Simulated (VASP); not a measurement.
VASP runs on Fe (bcc) share one base input (PBE GGA, plane waves, VASP's PBE PAW potentials (set 64)) and change the settings named in each case.

### KPOINTS
```
Automatic mesh
0
Gamma
16 16 16
0 0 0
```

### POSCAR
```
Fe
1
   -1.4710440000     1.4414660000     1.4702820000
    1.4710440000    -1.4414660000     1.4702820000
    1.4710440000     1.4414660000    -1.4702820000
Fe
1
Direct
  0.0000000000   0.0000000000   0.0000000000
```

**INCAR**
```
SYSTEM=Fe
PREC=Accurate; ENCUT=400; LREAL=F
LASPH=T
EDIFF=1E-6; NELM=100; ALGO=Normal
LMAXMIX=4
ISMEAR=1; SIGMA=0.1
GGA=PE
ISPIN=2; MAGMOM=2.5
ISIF=2
LWAVE=F; LCHARG=F; LORBIT=10
```

POTCAR, in this order: Fe (PBE.64 set). Program: vasp_std.

| change | E(σ→0) (eV/atom) | pressure (GPa) | moment (μB) | −TS (eV) |
|---|---|---|---|---|
| base run | -8.1869 | -13.25 | 2.41 | -0.0004 |
| AGGAC = 0.0, GGA = BO, LUSE_VDW = .TRUE., PARAM1 = 0.1833333333, PARAM2 = 0.22 | -5.5787 | -16.29 | 2.31 | -0.0001 |
| GGA = RP | -7.7388 | -5.52 | 2.53 | 0.0001 |
| IVDW = 11 | -8.4583 | -17.91 | 2.41 | -0.0004 |
| GGA = PS | -8.7878 | -21.25 | 2.41 | -0.0004 |
 Energies of different potentials or functionals have different zeros.

Left out are runs that ran out of time, are held back, or changed the cell or the kind of run, fixed moments of cells without a moment, rows past the twelfth, gaps on odd meshes, pressures of charged cells and columns that move by less than the noise.

The compound is Fe in the bcc structure. The cell was not relaxed at this level, it is distorted from the ideal structure. The spin order is the one that the start imposed; others were not tried in this run.
